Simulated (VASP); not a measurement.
VASP runs on InBi (space group F-43m) share one base input (PBEsol GGA, plane waves, VASP's PBE PAW potentials (set 64)) and change the settings named in each case.

**POSCAR**
```
InBi
1.0
  0.0000000000   3.3984280000   3.3984280000
  3.3984280000   0.0000000000   3.3984280000
  3.3984280000   3.3984280000   0.0000000000
In Bi
1 1
Direct
  0.0000000000   0.0000000000   0.0000000000
  0.2500000000   0.2500000000   0.2500000000
```

INCAR:
```
SYSTEM=InBi
PREC=Accurate; ENCUT=300; LREAL=.FALSE.
LASPH=.TRUE.
EDIFF=1E-6; NELM=100; ALGO=Normal
LMAXMIX=4
ISMEAR=0; SIGMA=0.1
GGA=PS
ISIF=2
LWAVE=.FALSE.; LCHARG=.FALSE.
```

KPOINTS:
```
Automatic mesh
0
Gamma
6 6 6
0 0 0
```

POTCAR, in this order: In_d Bi_d (PBE.64 set). Program: vasp_std.

```csv
change,E(σ→0) (eV/atom),pressure (GPa),−TS (eV)
base run,-3.5738,-1.44,-0.0028
"GGA removed, POTCAR In_d Bi_d (LDA.64 set)",-3.8171,-2.52,-0.0033
"GGA_COMPAT = .FALSE., LNONCOLLINEAR = .TRUE., LSORBIT = .TRUE., MAGMOM = 0.0 0.0 0.0 0.0 0.0 0.0, program vasp_ncl",-4.0067,-0.84,-0.0020
KPOINTS 2×2×2 Γ-centred mesh,-2.7727,4.16,-0.0283
```
 Energies of different potentials or functionals have different zeros.  Unless said otherwise, spin-orbit coupling is left out, though it shifts the bands of the heavy elements here. At 300 eV the pressure can carry a Pulay error.

Left out are runs that ran out of time, are held back, or changed the cell or the kind of run, fixed moments of cells without a moment, rows past the twelfth, gaps on odd meshes, pressures of charged cells and columns that move by less than the noise.

The structure comes from a computed database's InBi entry (F-43m); how it stands against other phases isn't given here. The cell was not relaxed at this level, its lattice was scaled by up to 2.5 %.
